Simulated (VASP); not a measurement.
# Cu3Pt (Pmmn) in VASP: single point with r2SCAN

Aim: the single point of Cu3Pt with r2SCAN.

Everything below comes from runs of VASP 6.6.1. Logs are shortened: lines on timing, memory, paths and dates and some standing lists are left out, and cuts for length are marked.

## Step 1: The cell of the first run

The structure is orthorhombic, space group Pmmn (No. 59). The conventional cell has a = 4.280 Å, b = 5.205 Å, c = 4.500 Å, α = 90.00°, β = 90.00°, γ = 90.00°. Cu (site symmetry m) has 8 Cu at 2.56 to 2.63 Å and 4 Pt at 2.60 to 2.61 Å within 3.4 Å. Within 3.4 Å of Cu (site symmetry mm2) lie 8 Cu at 2.56 to 2.63 Å and 4 Pt at 2.60 to 2.64 Å. Pt (site symmetry mm2) has 12 Cu at 2.60 to 2.64 Å within 3.4 Å.

## Step 2: Single point, r2SCAN

POSCAR

```
Cu3Pt
1.0
    5.2050063938      0.0000000000      0.0000000000
    0.0000000000      4.2797068896      0.0000000000
    0.0000000000      0.0000000000      4.5000406192
Cu Pt
6 2
Direct
    0.2524267538      0.0000000000      0.8345642337
    0.7475732462      0.0000000000      0.8345642337
    0.7524267538      0.5000000000      0.1654357663
    0.2475732462      0.5000000000      0.1654357663
    0.0000000000      0.5000000000      0.6748312224
    0.5000000000      0.0000000000      0.3251687776
    0.0000000000      0.0000000000      0.3325947061
    0.5000000000      0.5000000000      0.6674052939
```

INCAR.step1

```
SYSTEM = Cu3Pt
PREC = Accurate
ENCUT = 520
ISMEAR = 0
SIGMA = 0.0976
LREAL = .FALSE.
LASPH = .TRUE.
NELM = 100
NBANDS = 53
GGA = PE
ALGO = Normal
EDIFF = 1E-4
LWAVE = .TRUE.
LCHARG = .FALSE.
```

INCAR.step2

```
SYSTEM = Cu3Pt
PREC = Accurate
ENCUT = 520
EDIFF = 1E-6
ISMEAR = 0
SIGMA = 0.0976
LREAL = .FALSE.
LASPH = .TRUE.
NELM = 100
ALGO = Normal
ISIF = 2
LWAVE = .FALSE.
LCHARG = .FALSE.
METAGGA = R2SCAN
LMIXTAU = .TRUE.
NBANDS = 53
ISTART = 1
```

KPOINTS

```
Automatic mesh
0
G
  4 5 5
  0 0 0
```

Potentials or basis: VASP PAW PBE potentials, release 64 (Cu, Pt).

On the command line:

```console
$ cat potpaw_PBE.64/Cu/POTCAR potpaw_PBE.64/Pt/POTCAR > POTCAR
$ cp INCAR.step1 INCAR
$ mpirun -np 1 vasp_std > vasp.out
$ cp INCAR.step2 INCAR
$ mpirun -np 1 vasp_std > vasp.out
```

OUTCAR:

```text
SYSTEM = Cu3Pt
   PREC = Accurate
   ENCUT = 520
   EDIFF = 1E-6
   ISMEAR = 0
   LREAL = .FALSE.
   LASPH = .TRUE.
   NELM = 100
   ISIF = 2
   METAGGA = R2SCAN
   ISTART = 1

 ion  position               nearest neighbor table
   1  0.252  0.000  0.835-   6 2.56   2 2.58   7 2.60   4 2.61   4 2.61   8 2.61   8 2.61   5 2.61
                             5 2.61   7 2.61   2 2.63   6 2.63
   2  0.748  0.000  0.835-   6 2.56   1 2.58   7 2.60   3 2.61   3 2.61   8 2.61   8 2.61   5 2.61
                             5 2.61   7 2.61   1 2.63   6 2.63
   3  0.752  0.500  0.165-   5 2.56   4 2.58   8 2.60   2 2.61   2 2.61   7 2.61   7 2.61   6 2.61
                             6 2.61   8 2.61   4 2.63   5 2.63
   4  0.248  0.500  0.165-   5 2.56   3 2.58   8 2.60   1 2.61   1 2.61   7 2.61   7 2.61   6 2.61
                             6 2.61   8 2.61   3 2.63   5 2.63
   5  0.000  0.500  0.675-   3 2.56   4 2.56   8 2.60   8 2.60   1 2.61   1 2.61   2 2.61   2 2.61
                             4 2.63   3 2.63   7 2.64   7 2.64
   6  0.500  0.000  0.325-   1 2.56   2 2.56   7 2.60   7 2.60   3 2.61   3 2.61   4 2.61   4 2.61
                             1 2.63   2 2.63   8 2.64   8 2.64
   7  0.000  0.000  0.333-   1 2.60   2 2.60   6 2.60   6 2.60   3 2.61   3 2.61   4 2.61   4 2.61
                             1 2.61   2 2.61   5 2.64   5 2.64
   8  0.500  0.500  0.667-   3 2.60   4 2.60   5 2.60   5 2.60   1 2.61   1 2.61   2 2.61   2 2.61
                             4 2.61   3 2.61   6 2.64   6 2.64

  LATTYP: Found a simple orthorhombic cell.
 ALAT       =     4.2797068896
 B/A-ratio  =     1.0514833691
 C/A-ratio  =     1.2162062796

  Lattice vectors:

 A1 = (   0.0000000000,   4.2797068896,   0.0000000000)
 A2 = (   0.0000000000,   0.0000000000,   4.5000406192)
 A3 = (   5.2050063938,   0.0000000000,   0.0000000000)

Analysis of symmetry for initial positions (statically):
=====================================================================
 Subroutine PRICEL returns:
 Original cell was already a primitive cell.

 Routine SETGRP: Setting up the symmetry group for a
 simple orthorhombic supercell.

 Subroutine GETGRP returns: Found  8 space group operations
 (whereof  4 operations were pure point group operations)
 out of a pool of  8 trial point group operations.

The static configuration has the point symmetry C_2v.
 The point group associated with its full space group is D_2h.

Analysis of symmetry for dynamics (positions and initial velocities):
=====================================================================
 Subroutine PRICEL returns:
 Original cell was already a primitive cell.

 Routine SETGRP: Setting up the symmetry group for a
 simple orthorhombic supercell.

[... 128 lines left out ...]
   NELECT =      86.0000    total number of electrons
   NUPDOWN=      -1.0000    fix difference up-down
   EMIN   =  10.00;   EMAX   =-10.00  energy-range for DOS
   EFERMI =   0.00;   METHOD = LEGACY
   ISMEAR =     0;   SIGMA  =   0.10  broadening in eV -4-tet -1-fermi 0-gaus
   EFERMI_NEDOS =   21; number of points for ismear=-14 and -15
   IALGO  =     38    algorithm
   IMIX   =      4    mixing-type and parameters
     AMIX     =   0.40;   BMIX     =  1.00
     AMIX_MAG =   1.60;   BMIX_MAG =  1.00
  volume/ion in A,a.u.               =      12.53        84.56
  Fermi-wavevector in a.u.,A,eV,Ry     =   1.555573  2.939607 32.923479  2.419807
  Thomas-Fermi vector in A             =   2.659495
   LORBIT       =      0    0 simple, 1 ext, 2 COOP (PROOUT), +10 PAW based schemes
   METAGGA = R2SCAN    functional components
   LHFCALC =     F    Hartree Fock is set to
   AEXX    =    0.0000 exact exchange contribution
   IVDW    =     0    specifies the selected vdW correction
   LEPSILON=     F    determine dielectric tensor
   LRPA    =     F    only Hartree local field effects (RPA)
 non-spin polarized calculation
 Gauss-broadening in eV      SIGMA  =   0.10
  energy-cutoff  :      520.00
  volume of cell :      100.24
 maximum number of plane-waves:      2715
 NGX is ok and might be reduce to    40
   NGX = 19   NGY = 15   NGZ = 17

 number of electron      86.0000056 magnetization

 Free energy of the ion-electron system (eV)
  ---------------------------------------------------
  ext. energy  EPLUGINS =         0.00000000
  ---------------------------------------------------
  free energy    TOTEN  =      -169.08772389 eV

  energy without entropy =     -169.07889640  energy(sigma->0) =     -169.08331015

 E-fermi :   8.3949     XC(G=0): -14.0079

 val. band max:        8.3668902720   @ k =   0.2500   0.2000   0.2000
 cond. band min:       8.4770176665   @ k =   0.0000   0.2000   0.2000
 fundamental gap:      0.1101273946
 Fermi energy:         8.3949117963

 k-point     1 :       0.0000    0.0000    0.0000
  band No.  band energies     occupation
      1      -1.3551      2.00000
      2       2.4635      2.00000
      3       2.7882      2.00000
      4       3.2616      2.00000
      5       3.3525      2.00000
      6       3.5081      2.00000
[... 1333 lines left out ...]
     52      17.3321      0.00000
     53      18.5309      0.00000

 [... further k-points ...]

------------------------ aborting loop because EDIFF is reached ----------------------------------------

  FORCE on cell =-STRESS in cart. coord.  units (eV):
  Direction    XX          YY          ZZ          XY          YZ          ZX
  --------------------------------------------------------------------------------------
  -------------------------------------------------------------------------------------
  Total        0.4854645      0.3919758      0.4285285      0.0000000      0.0000000      0.0000000
  in kB        7.7591892      6.2649580      6.8491796      0.0000000      0.0000000      0.0000000
  external PRESSURE =       6.9577756 kB  Pullay stress =       0.0000000 kB

 VOLUME and BASIS-vectors are now :
 -----------------------------------------------------------------------------
  energy-cutoff  :      520.00
  volume of cell :      100.24
      direct lattice vectors                 reciprocal lattice vectors
     5.205006394  0.000000000  0.000000000     0.192122723  0.000000000  0.000000000
     0.000000000  4.279706890  0.000000000     0.000000000  0.233660862  0.000000000
     0.000000000  0.000000000  4.500040619     0.000000000  0.000000000  0.222220216

 POSITION                                       TOTAL-FORCE (eV/Angst)
 -----------------------------------------------------------------------------------
      1.31388      0.00000      3.75557         0.004870      0.000000     -0.001650
      3.89112      0.00000      3.75557        -0.004870      0.000000     -0.001650
      3.91639      2.13985      0.74447         0.004870      0.000000      0.001650
      1.28862      2.13985      0.74447        -0.004870      0.000000      0.001650
      0.00000      2.13985      3.03677         0.000000      0.000000      0.003074
      2.60250      0.00000      1.46327         0.000000      0.000000     -0.003074
      0.00000      0.00000      1.49669         0.000000      0.000000      0.000258
      2.60250      2.13985      3.00335         0.000000      0.000000     -0.000258
 -----------------------------------------------------------------------------------
    total drift:                               -0.000000      0.000000     -0.000000

  FREE ENERGIE OF THE ION-ELECTRON SYSTEM (eV)
  ---------------------------------------------------
  free  energy   TOTEN  =      -169.0877238904 eV

  energy  without entropy=     -169.0788963998  energy(sigma->0) =     -169.08331015
```

Wall time 12 min (1 thread of Intel Xeon 8259CL, shared host); peak memory 0.29 GiB.

What came out:

- Free energy: -169.0877 eV
- Pressure: 0.7 GPa
- Largest force: 0.005 eV/Å
- Band gap on the k mesh: zero (bands 43 and 44 overlap by 3.02 eV)

Forces in eV/Å, atoms in the order of the input:
```
Cu   0.005  0.000 -0.002
Cu  -0.005  0.000 -0.002
Cu   0.005  0.000  0.002
Cu  -0.005  0.000  0.002
Cu   0.000  0.000  0.003
Cu   0.000  0.000 -0.003
Pt   0.000  0.000  0.000
Pt   0.000  0.000  0.000
```

Caveat: the PAW data sets were made with another functional, which shifts forces and pressure a little; spin-orbit coupling is left out, which moves the levels of the heavy elements.
